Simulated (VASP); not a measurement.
Calculation: r2SCAN meta-GGA, VASP's PBE PAW potentials (set 64) (plane waves; VASP).

The input files of a VASP run:

File POSCAR:
```
Ni
1.0
  0.0000000000   2.3006460000   2.3006460000
  2.3006460000   0.0000000000   2.3006460000
  2.3006460000   2.3006460000   0.0000000000
Ni
2
Cartesian
  3.4509690000   3.4509690000   3.4509690000
  2.3006460000   2.3006460000   2.3006460000
```

File KPOINTS:
```
Automatic mesh
0
Gamma
12 12 12
0 0 0
```

### INCAR
```
SYSTEM = Ni
PREC = Accurate; ENCUT = 400; LREAL = .FALSE.
LASPH = .TRUE.
EDIFF = 1E-6; NELM = 100; ALGO = Normal
LMAXMIX = 4; LMIXTAU = .TRUE.
ISMEAR = 1; SIGMA = 0.1
METAGGA = R2SCAN
ISPIN = 2; MAGMOM = 2*2.0
IBRION = 2; NSW = 60; ISIF = 3
EDIFFG = -0.01
LWAVE = .FALSE.; LCHARG = .FALSE.; LORBIT = 10
```

POTCAR, in this order: Ni (PBE.64 set). Program: vasp_std.

The run wrote:

File OSZICAR:
```
       N       E                     dE             d eps       ncg     rms          rms(c)
DAV:   1     0.702370517519E+02    0.70237E+02   -0.87070E+03  4744   0.156E+03
DAV:   2    -0.216488595944E+02   -0.91886E+02   -0.85832E+02  4640   0.247E+02
DAV:   3    -0.241312214831E+02   -0.24824E+01   -0.24613E+01  5496   0.563E+01
DAV:   4    -0.241615163803E+02   -0.30295E-01   -0.30291E-01  6168   0.498E+00
DAV:   5    -0.241618504710E+02   -0.33409E-03   -0.33409E-03  5672   0.473E-01    0.171E+01
DAV:   6    -0.216811752869E+02    0.24807E+01   -0.18418E+01  5136   0.900E+01    0.131E+01
DAV:   7    -0.204779499230E+02    0.12032E+01   -0.59930E+00  5248   0.422E+01    0.416E+00
DAV:   8    -0.205128229693E+02   -0.34873E-01   -0.12263E-01  5376   0.540E+00    0.281E+00
DAV:   9    -0.204968075500E+02    0.16015E-01   -0.29003E-02  5840   0.306E+00    0.996E-01
DAV:  10    -0.204948020039E+02    0.20055E-02   -0.25518E-02  6016   0.300E+00    0.209E-01
DAV:  11    -0.204949212334E+02   -0.11923E-03   -0.33202E-03  5424   0.104E+00    0.171E-01
DAV:  12    -0.204949051632E+02    0.16070E-04   -0.60771E-04  6232   0.426E-01    0.305E-02
DAV:  13    -0.204948894928E+02    0.15670E-04   -0.24753E-05  5232   0.557E-02    0.117E-02
DAV:  14    -0.204948895938E+02   -0.10093E-06   -0.60470E-06  4936   0.259E-02
   1 F= -.20494890E+02 E0= -.20494881E+02  d E =-.204949E+02  mag=     1.6699
       N       E                     dE             d eps       ncg     rms          rms(c)
DAV:   1    -0.998235671701E+02   -0.79329E+02   -0.10240E+03  4624   0.653E+02    0.860E+01
DAV:   2    -0.305926244589E+02    0.69231E+02   -0.36297E+02  4664   0.196E+02    0.365E+01
DAV:   3    -0.246073138567E+02    0.59853E+01   -0.36388E+01  4848   0.974E+01    0.242E+01
DAV:   4    -0.271608404849E+02   -0.25535E+01   -0.16993E+00  5776   0.126E+01    0.283E+01
DAV:   5    -0.217334787618E+02    0.54274E+01   -0.41156E+01  5776   0.494E+01    0.903E+00
DAV:   6    -0.209226080962E+02    0.81087E+00   -0.21183E+00  5792   0.238E+01    0.179E+00
DAV:   7    -0.209311854859E+02   -0.85774E-02   -0.69034E-02  5344   0.270E+00    0.862E-01
DAV:   8    -0.209366201684E+02   -0.54347E-02   -0.22209E-02  5352   0.213E+00    0.360E-01
DAV:   9    -0.209402958976E+02   -0.36757E-02   -0.73151E-03  4824   0.105E+00    0.257E-01
DAV:  10    -0.209415401632E+02   -0.12443E-02   -0.20407E-03  5208   0.564E-01    0.105E-01
DAV:  11    -0.209417019735E+02   -0.16181E-03   -0.23617E-04  5248   0.205E-01    0.480E-02
DAV:  12    -0.209417337546E+02   -0.31781E-04   -0.43018E-05  5600   0.913E-02    0.236E-02
DAV:  13    -0.209417422177E+02   -0.84631E-05   -0.20229E-05  5024   0.532E-02    0.161E-02
DAV:  14    -0.209417436151E+02   -0.13973E-05   -0.22342E-05  4976   0.605E-02    0.834E-03
DAV:  15    -0.209417451530E+02   -0.15379E-05   -0.27328E-06  4720   0.249E-02    0.218E-03
DAV:  16    -0.209417446410E+02    0.51196E-06   -0.29284E-07  2448   0.903E-03
   2 F= -.20941745E+02 E0= -.20942319E+02  d E =-.446855E+00  mag=    -1.9173
       N       E                     dE             d eps       ncg     rms          rms(c)
DAV:   1    -0.443760862179E+02   -0.23434E+02   -0.21293E+02  4856   0.198E+02    0.442E+01
DAV:   2    -0.368469848721E+02    0.75291E+01   -0.21186E+02  4832   0.293E+02    0.433E+01
DAV:   3    -0.213784779691E+02    0.15469E+02   -0.81070E+01  5000   0.104E+02    0.110E+01
DAV:   4    -0.214663431695E+02   -0.87865E-01   -0.79607E-01  5328   0.947E+00    0.787E+00
DAV:   5    -0.213438200086E+02    0.12252E+00   -0.14095E-01  5848   0.429E+00    0.363E+00
DAV:   6    -0.213482148328E+02   -0.43948E-02   -0.49219E-02  5536   0.202E+00    0.146E+00
DAV:   7    -0.213499082457E+02   -0.16934E-02   -0.20024E-02  5392   0.189E+00    0.634E-01
DAV:   8    -0.213514525539E+02   -0.15443E-02   -0.39716E-03  5128   0.805E-01    0.239E-01
DAV:   9    -0.213515210214E+02   -0.68468E-04   -0.24231E-04  4944   0.146E-01    0.589E-02
DAV:  10    -0.213515361572E+02   -0.15136E-04   -0.31431E-05  4768   0.579E-02    0.317E-02
DAV:  11    -0.213515290430E+02    0.71142E-05   -0.35969E-05  5504   0.911E-02    0.255E-02
DAV:  12    -0.213515359596E+02   -0.69166E-05   -0.65604E-06  4712   0.309E-02    0.112E-02
DAV:  13    -0.213515346468E+02    0.13127E-05   -0.67753E-07  2448   0.109E-02    0.397E-03
DAV:  14    -0.213515327872E+02    0.18596E-05   -0.39618E-07  2368   0.810E-03    0.121E-03
DAV:  15    -0.213515329948E+02   -0.20762E-06   -0.10123E-07  2320   0.388E-03
   3 F= -.21351533E+02 E0= -.21351893E+02  d E =-.856643E+00  mag=    -1.6960
       N       E                     dE             d eps       ncg     rms          rms(c)
DAV:   1    -0.213630526963E+02   -0.11520E-01   -0.99262E-02  4768   0.540E+00    0.914E-01
DAV:   2    -0.213576862249E+02    0.53665E-02   -0.93762E-02  4992   0.546E+00    0.768E-01
DAV:   3    -0.213520263160E+02    0.56599E-02   -0.22433E-02  4984   0.266E+00    0.171E-01
DAV:   4    -0.213519104468E+02    0.11587E-03   -0.12337E-04  5904   0.135E-01    0.728E-02
DAV:   5    -0.213518498029E+02    0.60644E-04   -0.64201E-05  6920   0.854E-02    0.210E-02
DAV:   6    -0.213518518393E+02   -0.20365E-05   -0.86629E-06  4800   0.410E-02    0.112E-02
DAV:   7    -0.213518489736E+02    0.28657E-05   -0.72085E-06  5600   0.450E-02    0.656E-03
DAV:   8    -0.213518499238E+02   -0.95014E-06   -0.47432E-07  2448   0.909E-03
   4 F= -.21351850E+02 E0= -.21352215E+02  d E =-.856960E+00  mag=    -1.6951
       N       E                     dE             d eps       ncg     rms          rms(c)
DAV:   1    -0.213624080725E+02   -0.10559E-01   -0.95491E-02  4760   0.530E+00    0.892E-01
DAV:   2    -0.213571725513E+02    0.52355E-02   -0.89127E-02  4992   0.533E+00    0.744E-01
DAV:   3    -0.213518395831E+02    0.53330E-02   -0.21202E-02  4976   0.260E+00    0.169E-01
DAV:   4    -0.213517302653E+02    0.10932E-03   -0.11832E-04  5952   0.136E-01    0.716E-02
DAV:   5    -0.213516709259E+02    0.59339E-04   -0.65418E-05  7000   0.888E-02    0.218E-02
DAV:   6    -0.213516727560E+02   -0.18301E-05   -0.84744E-06  4808   0.406E-02    0.114E-02
DAV:   7    -0.213516699676E+02    0.27884E-05   -0.73179E-06  5608   0.455E-02    0.658E-03
DAV:   8    -0.213516707431E+02   -0.77548E-06   -0.45641E-07  2432   0.861E-03
   5 F= -.21351671E+02 E0= -.21352036E+02  d E =-.856781E+00  mag=    -1.6944
       N       E                     dE             d eps       ncg     rms          rms(c)
DAV:   1    -0.213516753945E+02   -0.54269E-05   -0.10400E-05  4688   0.551E-02    0.945E-03
DAV:   2    -0.213516747422E+02    0.65232E-06   -0.99340E-06  4832   0.560E-02
   6 F= -.21351675E+02 E0= -.21352042E+02  d E =-.399914E-05  mag=    -1.6945
```

OUTCAR:
```
------------------------ aborting loop because EDIFF is reached ----------------------------------------
  FORCE on cell =-STRESS in cart. coord.  units (eV):
  Direction    XX          YY          ZZ          XY          YZ          ZX
  --------------------------------------------------------------------------------------
  Total       -0.0042643     -0.0042643     -0.0042643      0.0000000      0.0000000      0.0000000
  in kB       -0.2171903     -0.2171903     -0.2171903      0.0000000      0.0000000      0.0000000
  external PRESSURE =      -0.2171903 kB  Pullay stress =       0.0000000 kB
  volume of cell :       31.46
      direct lattice vectors                 reciprocal lattice vectors
    -0.000000000  2.505501549  2.505501549    -0.199560842  0.199560842  0.199560842
     2.505501549  0.000000000  2.505501549     0.199560842 -0.199560842  0.199560842
     2.505501549  2.505501549 -0.000000000     0.199560842  0.199560842 -0.199560842
 POSITION                                       TOTAL-FORCE (eV/Angst)
 -----------------------------------------------------------------------------------
      3.75825      3.75825      3.75825        -0.000000      0.000000      0.000000
      2.50550      2.50550      2.50550         0.000000     -0.000000     -0.000000
 -----------------------------------------------------------------------------------
    total drift:                               -0.000000      0.000000      0.000000
  FREE ENERGIE OF THE ION-ELECTRON SYSTEM (eV)
  ---------------------------------------------------
  free  energy   TOTEN  =       -21.3516747422 eV

  energy  without entropy=      -21.3527764456  energy(sigma->0) =      -21.35204198

 total charge

# of ion       s       p       d       tot
------------------------------------------
    1        0.579   0.390   8.340   9.308
    2        0.579   0.390   8.340   9.308
--------------------------------------------------
tot          1.157   0.780  16.679  18.617

 magnetization (x)

# of ion       s       p       d       tot
------------------------------------------
    1        0.024   0.032  -0.908  -0.852
    2        0.024   0.032  -0.908  -0.852
--------------------------------------------------
tot          0.049   0.065  -1.817  -1.703

 reached required accuracy - stopping structural energy minimisation
```
(Selected blocks of OUTCAR.)

**CONTCAR**
```
Ni
   1.00000000000000
    -0.0000000000000000    2.5055015493908215    2.5055015493908215
     2.5055015493908215    0.0000000000000000    2.5055015493908215
     2.5055015493908215    2.5055015493908215   -0.0000000000000000
  Ni
     2
Direct
     0.7500000000000000    0.7500000000000000    0.7500000000000000
     0.5000000000000000    0.5000000000000000    0.5000000000000000
```

Energy and stress use the plane-wave basis of the starting cell.

The structure was generated: Ni was put into the diamond type (Fd-3m), which need not be its known phase. This run relaxes it. Symmetry was kept, so distortions that lower it aren't found.
